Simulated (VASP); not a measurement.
Computed with PBE GGA, VASP's PBE PAW potentials (set 64) (plane waves; VASP).

Input for VASP

### KPOINTS
```
Automatic
0
gamma
 7 7 1
0 0 0
```

### INCAR
```
ALGO=Normal
DIPOL=0.5 0.5 0.5
EDIFF=1E-5
EDIFFG=-0.03
ENCUT=400
GGA=PE
IBRION=2
IDIPOL=3
ISIF=2
ISMEAR=1
LASPH=.TRUE.
LCHARG=.FALSE.
LDIPOL=.TRUE.
LMAXMIX=4
LREAL=.FALSE.
LWAVE=.TRUE.
NELM=100
NELMIN=4
NSW=50
PREC=Normal
SIGMA=0.1
SYSTEM=Ag(210) slab
```

File POSCAR:
```
Ag(210) slab
1.0
  5.0795965269   0.0000000000   0.0000000000
  3.3863973466   3.7861072493   0.0000000000
  0.0000000000   0.0000000000  24.4848115427
Ag
10
Cart
  5.5028960178   2.4609697120   8.0690920680
  8.0426941798   3.5968018868   8.9965032748
  2.1164984684   0.9465268123   9.9238899967
  4.6562966304   2.0823589871  10.8513012036
  7.1960947925   3.2181911619  11.7787124104
  1.2698990810   0.5679160874  12.7060991323
  3.8096972431   1.7037482622  13.6335103391
  6.3494954051   2.8395804370  14.5609215460
  0.4232996937   0.1893053625  15.4883082679
  2.9630978557   1.3251375373  16.4157194747
```

POTCAR, in this order: Ag (PBE.64 set). Program: vasp_std.

What VASP printed:

File OSZICAR:
```
       N       E                     dE             d eps       ncg     rms          rms(c)
DAV:   1     0.607324723657E+03    0.60732E+03   -0.43996E+04  2144   0.116E+03
DAV:   2    -0.183548509664E+01   -0.60916E+03   -0.57435E+03  2346   0.272E+02
DAV:   3    -0.266375371073E+02   -0.24802E+02   -0.24196E+02  2362   0.525E+01
DAV:   4    -0.270246426777E+02   -0.38711E+00   -0.38636E+00  2426   0.674E+00
DAV:   5    -0.270321727116E+02   -0.75300E-02   -0.75282E-02  2488   0.941E-01    0.127E+01
DAV:   6    -0.250807221920E+02    0.19515E+01   -0.72389E+00  2168   0.139E+01    0.846E+00
DAV:   7    -0.250111259235E+02    0.69596E-01   -0.18276E-01  2260   0.182E+00    0.468E+00
DAV:   8    -0.249920547451E+02    0.19071E-01   -0.24309E-02  2312   0.174E+00    0.416E-01
DAV:   9    -0.249913428221E+02    0.71192E-03   -0.35248E-03  2306   0.778E-01    0.136E-01
DAV:  10    -0.249912648833E+02    0.77939E-04   -0.97707E-04  2354   0.239E-01    0.485E-02
DAV:  11    -0.249912121066E+02    0.52777E-04   -0.17825E-04  2312   0.150E-01    0.337E-02
DAV:  12    -0.249911819408E+02    0.30166E-04   -0.10919E-04  2222   0.416E-02    0.135E-02
DAV:  13    -0.249912525262E+02   -0.70585E-04   -0.18449E-05  1406   0.370E-02    0.122E-02
DAV:  14    -0.249914064313E+02   -0.15391E-03   -0.35738E-05  1544   0.423E-02    0.486E-03
DAV:  15    -0.249915146362E+02   -0.10820E-03   -0.95828E-06  1446   0.127E-02    0.322E-03
DAV:  16    -0.249915712147E+02   -0.56579E-04   -0.50003E-06  1394   0.756E-03    0.248E-03
DAV:  17    -0.249915877907E+02   -0.16576E-04   -0.11134E-06  1396   0.576E-03    0.794E-04
DAV:  18    -0.249915996848E+02   -0.11894E-04   -0.13776E-06  1382   0.247E-03    0.981E-04
DAV:  19    -0.249916075717E+02   -0.78869E-05   -0.41569E-07  1354   0.351E-03
   1 F= -.24991608E+02 E0= -.24990975E+02  d E =-.249916E+02
       N       E                     dE             d eps       ncg     rms          rms(c)
DAV:   1    -0.250074205728E+02   -0.15821E-01   -0.75039E+00  2116   0.954E+00    0.144E-01
DAV:   2    -0.250118796283E+02   -0.44591E-02   -0.45685E-02  2220   0.117E+00    0.130E-01
DAV:   3    -0.250118625799E+02    0.17048E-04   -0.83887E-04  2368   0.149E-01    0.833E-02
DAV:   4    -0.250117906934E+02    0.71887E-04   -0.18008E-04  2220   0.620E-02    0.416E-02
DAV:   5    -0.250117976067E+02   -0.69134E-05   -0.49601E-05  2076   0.330E-02
   2 F= -.25011798E+02 E0= -.25011025E+02  d E =-.201900E-01
       N       E                     dE             d eps       ncg     rms          rms(c)
DAV:   1    -0.250049986288E+02    0.67921E-02   -0.67967E+01  2112   0.288E+01    0.496E-01
DAV:   2    -0.250460550600E+02   -0.41056E-01   -0.42249E-01  2192   0.356E+00    0.403E-01
DAV:   3    -0.250458570448E+02    0.19802E-03   -0.78743E-03  2378   0.467E-01    0.245E-01
DAV:   4    -0.250452240484E+02    0.63300E-03   -0.15964E-03  2214   0.192E-01    0.114E-01
DAV:   5    -0.250452510650E+02   -0.27017E-04   -0.33536E-04  2238   0.925E-02    0.298E-02
DAV:   6    -0.250452250000E+02    0.26065E-04   -0.72381E-05  2198   0.301E-02    0.154E-02
DAV:   7    -0.250452281156E+02   -0.31155E-05   -0.68592E-06  1338   0.132E-02
   3 F= -.25045228E+02 E0= -.25044259E+02  d E =-.536205E-01
       N       E                     dE             d eps       ncg     rms          rms(c)
DAV:   1    -0.250437979745E+02    0.14270E-02   -0.51493E+00  2112   0.794E+00    0.131E-01
DAV:   2    -0.250468627837E+02   -0.30648E-02   -0.31484E-02  2174   0.976E-01    0.117E-01
DAV:   3    -0.250468456756E+02    0.17108E-04   -0.58116E-04  2354   0.126E-01    0.744E-02
DAV:   4    -0.250467955735E+02    0.50102E-04   -0.14995E-04  2164   0.559E-02    0.326E-02
DAV:   5    -0.250468010044E+02   -0.54309E-05   -0.22263E-05  1398   0.262E-02
   4 F= -.25046801E+02 E0= -.25045846E+02  d E =-.551934E-01
       N       E                     dE             d eps       ncg     rms          rms(c)
DAV:   1    -0.250491162735E+02   -0.23207E-02   -0.35500E+00  2112   0.669E+00    0.695E-02
DAV:   2    -0.250510769789E+02   -0.19607E-02   -0.19862E-02  2186   0.784E-01    0.617E-02
DAV:   3    -0.250510556613E+02    0.21318E-04   -0.29939E-04  2344   0.837E-02    0.454E-02
DAV:   4    -0.250510107052E+02    0.44956E-04   -0.76772E-05  2170   0.372E-02    0.204E-02
DAV:   5    -0.250510094684E+02    0.12368E-05   -0.30653E-05  1596   0.242E-02
   5 F= -.25051009E+02 E0= -.25050146E+02  d E =-.420846E-02
       N       E                     dE             d eps       ncg     rms          rms(c)
DAV:   1    -0.250485225050E+02    0.24882E-02   -0.89929E+00  2112   0.107E+01    0.114E-01
DAV:   2    -0.250535015634E+02   -0.49791E-02   -0.50447E-02  2188   0.125E+00    0.969E-02
DAV:   3    -0.250534442000E+02    0.57363E-04   -0.77052E-04  2348   0.135E-01    0.704E-02
DAV:   4    -0.250533349230E+02    0.10928E-03   -0.19828E-04  2218   0.600E-02    0.298E-02
DAV:   5    -0.250533327089E+02    0.22141E-05   -0.68508E-05  2228   0.355E-02
   6 F= -.25053333E+02 E0= -.25052638E+02  d E =-.653170E-02
       N       E                     dE             d eps       ncg     rms          rms(c)
DAV:   1    -0.250535494846E+02   -0.21456E-03   -0.12251E+00  2112   0.390E+00    0.493E-02
DAV:   2    -0.250542732151E+02   -0.72373E-03   -0.73610E-03  2226   0.471E-01    0.375E-02
DAV:   3    -0.250542690702E+02    0.41449E-05   -0.12756E-04  2336   0.607E-02    0.267E-02
DAV:   4    -0.250542604898E+02    0.85803E-05   -0.16847E-05  1244   0.212E-02
   7 F= -.25054260E+02 E0= -.25053582E+02  d E =-.927781E-03
```

OUTCAR:
```
------------------------ aborting loop because EDIFF is reached ----------------------------------------
  FORCE on cell =-STRESS in cart. coord.  units (eV):
  Direction    XX          YY          ZZ          XY          YZ          ZX
  --------------------------------------------------------------------------------------
  Total       -3.3037913     -2.8502585     -0.8571942     -0.2535319      0.0378492      0.0846333
  in kB      -11.2409830     -9.6978607     -2.9165600     -0.8626294      0.1287800      0.2879604
  external PRESSURE =      -7.9518012 kB  Pullay stress =       0.0000000 kB
  volume of cell :      470.89
      direct lattice vectors                 reciprocal lattice vectors
     5.079596527  0.000000000  0.000000000     0.196866030 -0.176082334  0.000000000
     3.386397347  3.786107249  0.000000000     0.000000000  0.264123527  0.000000000
     0.000000000  0.000000000 24.484811543     0.000000000  0.000000000  0.040841646
 POSITION                                       TOTAL-FORCE (eV/Angst)
 -----------------------------------------------------------------------------------
      5.49032      2.45534      8.17783        -0.014039     -0.006279      0.019949
      8.04438      3.59756      8.97065         0.009204      0.004116      0.019667
      2.13499      0.95479      9.85833        -0.009539     -0.004266      0.026157
      4.63996      2.07505     10.86517         0.005953      0.002662     -0.005989
      7.18126      3.21155     11.78575         0.002795      0.001250     -0.007086
      1.28474      0.57455     12.69906        -0.002795     -0.001250      0.007086
      3.82603      1.71105     13.61965        -0.005953     -0.002662      0.005989
      6.33101      2.83131     14.62648         0.009539      0.004266     -0.026157
      0.42161      0.18855     15.51416        -0.009204     -0.004116     -0.019667
      2.97568      1.33076     16.30699         0.014039      0.006279     -0.019949
 -----------------------------------------------------------------------------------
    total drift:                               -0.000000     -0.000000      0.000000
  FREE ENERGIE OF THE ION-ELECTRON SYSTEM (eV)
  ---------------------------------------------------
  free  energy   TOTEN  =       -25.0542604898 eV

  energy  without entropy=      -25.0522254065  energy(sigma->0) =      -25.05358213

 reached required accuracy - stopping structural energy minimisation
```
(Selected blocks of OUTCAR.)

### CONTCAR
```
Ag(210) slab
   1.00000000000000
     5.0795965268999996    0.0000000000000000    0.0000000000000000
     3.3863973465999999    3.7861072493000001    0.0000000000000000
     0.0000000000000000    0.0000000000000000   24.4848115427000010
  Ag
    10
Direct
     0.6485142178581702    0.6485142178581702    0.3339958756694921
     0.9501996106106515    0.9501996106106515    0.3663761544944187
     0.2521837222052231    0.2521837222052231    0.4026303873133587
     0.5480703778884206    0.5480703778884206    0.4437512505980580
     0.8482471869414622    0.8482471869414622    0.4813495316500217
     0.1517528130585379    0.1517528130585379    0.5186504683499784
     0.4519296221115791    0.4519296221115791    0.5562487494019421
     0.7478162777947770    0.7478162777947770    0.5973696126866412
     0.0498003893893485    0.0498003893893485    0.6336238455055812
     0.3514857821418299    0.3514857821418299    0.6660041243305078
```

The cell is a thin slab with vacuum, built from Ag (fcc): (210) face.
